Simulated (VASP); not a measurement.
Computed with vdW-DF-cx, VASP's PBE PAW potentials (set 64) (plane waves; VASP).

The input files of a VASP run:

**INCAR**
```
SYSTEM = SnS2
PREC = Accurate; ENCUT = 520; LREAL = F
LASPH = T
EDIFF = 1E-7; NELM = 100; ALGO = Normal
LMAXMIX = 4
ISMEAR = -5
GGA = CX; LUSE_VDW = T; AGGAC = 0.0
ISIF = 2
LWAVE = F; LCHARG = T; LORBIT = 11
NEDOS = 601
LEFG = T
```

POSCAR:
```
SnS2
1
    1.8330916054    -3.1750080753     0.0000000000
    1.8330916054     3.1750080753     0.0000000000
    0.0000000000     0.0000000000     5.8629767726
Sn S
1 2
Direct
  0.0000000000   0.0000000000   0.0000000000
  0.3333330000   0.6666670000   0.2527302493
  0.6666670000   0.3333330000   0.7472697507
```

**KPOINTS**
```
kpoints
0
gamma
 8 8 4
0 0 0
```

POTCAR, in this order: Sn_d S (PBE.64 set). Program: vasp_std.

What VASP printed:

**OSZICAR**
```
       N       E                     dE             d eps       ncg     rms          rms(c)
DAV:   1     0.206104020566E+03    0.20610E+03   -0.12815E+04  1207   0.181E+03
DAV:   2     0.137994371308E+02   -0.19230E+03   -0.18954E+03  1328   0.418E+02
DAV:   3    -0.713779243788E+01   -0.20937E+02   -0.20736E+02  1491   0.124E+02
DAV:   4    -0.781744445822E+01   -0.67965E+00   -0.67898E+00  1492   0.235E+01
DAV:   5    -0.783492550964E+01   -0.17481E-01   -0.17480E-01  1855   0.377E+00    0.857E+00
DAV:   6    -0.741462772495E+01    0.42030E+00   -0.10674E+00  1773   0.120E+01    0.617E+00
DAV:   7    -0.739437411541E+01    0.20254E-01   -0.26420E-01  1598   0.375E+00    0.188E+00
DAV:   8    -0.739366012307E+01    0.71399E-03   -0.25998E-02  1573   0.171E+00    0.625E-01
DAV:   9    -0.739402027831E+01   -0.36016E-03   -0.23317E-03  1499   0.397E-01    0.146E-01
DAV:  10    -0.739402325552E+01   -0.29772E-05   -0.31739E-04  1692   0.143E-01    0.800E-02
DAV:  11    -0.739407393887E+01   -0.50683E-04   -0.72439E-05  1417   0.571E-02    0.149E-02
DAV:  12    -0.739407600982E+01   -0.20710E-05   -0.35038E-06  1680   0.154E-02    0.144E-02
DAV:  13    -0.739407815411E+01   -0.21443E-05   -0.44734E-06  1367   0.154E-02    0.315E-03
DAV:  14    -0.739407816562E+01   -0.11511E-07   -0.10997E-07  1378   0.243E-03
   1 F= -.73940782E+01 E0= -.73940782E+01  d E =0.000000E+00
```

OUTCAR:
```
------------------------ aborting loop because EDIFF is reached ----------------------------------------
  FORCE on cell =-STRESS in cart. coord.  units (eV):
  Direction    XX          YY          ZZ          XY          YZ          ZX
  --------------------------------------------------------------------------------------
  Total       -0.0884876     -0.0884876     -0.0388461      0.0000000      0.0000000      0.0000000
  in kB       -2.0773798     -2.0773802     -0.9119706      0.0000000      0.0000000      0.0000000
  external PRESSURE =      -1.6889102 kB  Pullay stress =       0.0000000 kB
  volume of cell :       68.25
      direct lattice vectors                 reciprocal lattice vectors
     1.833091605 -3.175008075  0.000000000     0.272763237 -0.157479914  0.000000000
     1.833091605  3.175008075  0.000000000     0.272763237  0.157479914  0.000000000
     0.000000000  0.000000000  5.862976773     0.000000000  0.000000000  0.170561822
  FREE ENERGIE OF THE ION-ELECTRON SYSTEM (eV)
  ---------------------------------------------------
  free  energy   TOTEN  =        -7.3940781656 eV

  energy  without entropy=       -7.3940781656  energy(sigma->0) =       -7.39407817

 total charge

# of ion       s       p       d       tot
------------------------------------------
    1        1.026   1.037  10.140  12.203
    2        1.366   2.318   0.000   3.684
    3        1.366   2.318   0.000   3.684
--------------------------------------------------
tot          3.758   5.673  10.140  19.571

 Electric field gradients after diagonalization (V/A^2)
 (convention: |V_zz| > |V_xx| > |V_yy|)
----------------------------------------------------------------------
 ion       V_xx      V_yy      V_zz     asymmetry (V_yy - V_xx)/ V_zz
----------------------------------------------------------------------
   1      -5.624    -5.620    11.244       0.000
   2      21.160    21.159   -42.320       0.000
   3      21.160    21.159   -42.320       0.000
```
(Selected blocks of OUTCAR.)

File OUTCAR:
```
 val. band max:        4.6206766991   @ k =   0.0000   0.0000   0.0000

 cond. band min:       5.9452308095   @ k =   0.5000  -0.0000   0.2500


 Fermi energy:         4.6379665194

 k-point     1 :       0.0000    0.0000    0.0000
  band No.  band energies     occupation
      1     -16.3010      2.00000
      2     -16.3010      2.00000
      3     -16.2600      2.00000
      4     -16.2341      2.00000
      5     -16.2341      2.00000
      6      -9.1137      2.00000
      7      -7.0703      2.00000
      8      -1.1146      2.00000
      9       3.9608      2.00000
     10       3.9608      2.00000
     11       4.2181      2.00000
     12       4.2181      2.00000
     13       4.6207      2.00000
     14       6.3536      0.00000
     15       8.1713      0.00000
     16       9.9363      0.00000
     17       9.9363      0.00000

 k-point     2 :       0.1250   -0.0000    0.0000
  band No.  band energies     occupation
      1     -16.3100      2.00000
      2     -16.2922      2.00000
      3     -16.2534      2.00000
      4     -16.2400      2.00000
      5     -16.2335      2.00000
      6      -8.9413      2.00000
      7      -6.9544      2.00000
      8      -1.0691      2.00000
      9       2.6651      2.00000
     10       3.4345      2.00000
     11       3.5926      2.00000
     12       4.4363      2.00000
     13       4.6146      2.00000
     14       7.1524      0.00000
     15       8.8546      0.00000
     16       9.6923      0.00000
     17      10.2261      0.00000

 k-point     3 :       0.2500   -0.0000    0.0000
  band No.  band energies     occupation
      1     -16.3355      2.00000
      2     -16.2758      2.00000
      3     -16.2558      2.00000
      4     -16.2319      2.00000
      5     -16.2270      2.00000
      6      -8.4459      2.00000
      7      -6.6809      2.00000
      8      -1.1678      2.00000
      9       1.1672      2.00000
     10       2.4250      2.00000
     11       2.7515      2.00000
...
```

Unless said otherwise, spin-orbit coupling is left out, though it shifts the bands of the heavy elements here.

The compound is SnS2 in the 1T layered structure. It was relaxed first.
